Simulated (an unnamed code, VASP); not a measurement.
# NbCu in VASP and in the unnamed code

INCAR

```
SYSTEM = NbCu
  PREC = Accurate
  ENCUT = 520
  EDIFF = 1E-7
  ISMEAR = -1
  SIGMA = 0.05
  LREAL = .FALSE.
  LASPH = .TRUE.
  NELM = 80
  ALGO = Normal
  ISIF = 2
  LWAVE = .FALSE.
  LCHARG = .FALSE.
  GGA = PE
  NBANDS = 19
```

The input KPOINTS:

```
Automatic mesh
0
G
  9 9 9
  0 0 0
```

File POSCAR:

```
NbCu
1.0
    0.0000000000      2.5622100000      2.5622100000
    2.5622100000      0.0000000000      2.5622100000
    2.5622100000      2.5622100000      0.0000000000
Nb Cu
1 1
Direct
   -0.0043120000     -0.0053600000      0.0038480000
    0.4939340000      0.4882300000      0.5027310000
```

The input input.yaml:

```yaml
crystal:
  lattice:
    - [0.0, 2.56221, 2.56221]
    - [2.56221, 0.0, 2.56221]
    - [2.56221, 2.56221, 0.0]
  atoms:
    - { symbol: Nb, position: [-0.004312, -0.00536, 0.003848] }
    - { symbol: Cu, position: [0.493934, 0.48823, 0.502731] }
hamiltonian:
  xc: pbe
  pseudopotentials: { kind: paw }
kpoints:
  mp_grid: { grid: [9, 9, 9] }
scf:
  occupations: { method: fermi_dirac, width: 0.05 }
output:
  forces: true
  stress: true
  eigenvalues: true
```

Change from the starting cell: atoms moved at random, drawn with an rms of 0.05 Å.

Alike in both runs: task single point; functional PBE; k mesh 9 × 9 × 9; occupations fermi-dirac, width 0.05 eV; no spin polarisation.

|  | VASP | unnamed code |
| --- | --- | --- |
| version | VASP 6.6.1 | unnamed code |
| potentials or method | VASP PAW PBE potentials, release 64 (Nb_sv, Cu) | unnamed-code PAW |
| plane-wave cutoff (eV) | 520 | 420 |
| valence electrons in the cell | 24 | 32 |

|  | VASP | unnamed code | unnamed code less VASP |
| --- | --- | --- | --- |
| gap on the k mesh at the Fermi level (eV) | none | none | - |
| pressure (GPa) | 0.0 | 0.0 | +0.01 |
| rms of the force components (eV/Å) | 0.089 | 0.089 | +0.0002 |

Atom by atom the forces differ by 0.000 eV/Å (rms over components). A gap of «none» marks a metal or a gap that the smearing closes. The functional is the same, so the differences come from potentials, cutoffs and numerics. The two sets of potentials don't hold the same shells in valence.

Cost of the runs:

|  | VASP | unnamed code |
| --- | --- | --- |
| wall time | not given | 10 s |
| run on | 1 core | 1 thread |
| processor | Intel Xeon Platinum 8375C (Ice Lake) | Intel Xeon at 2.3 GHz |
| launch command | `mpirun -np 1 vasp_std > vasp.out` | `dft run input.yaml --threads 1 --pin off --max-ram 3584MiB --backend cpu --events-out ev --progress --plain --runs-dir out` |

Each run was timed once on a shared host, so it is rough. A time includes anything else that the run computed. The unnamed code was a development build.
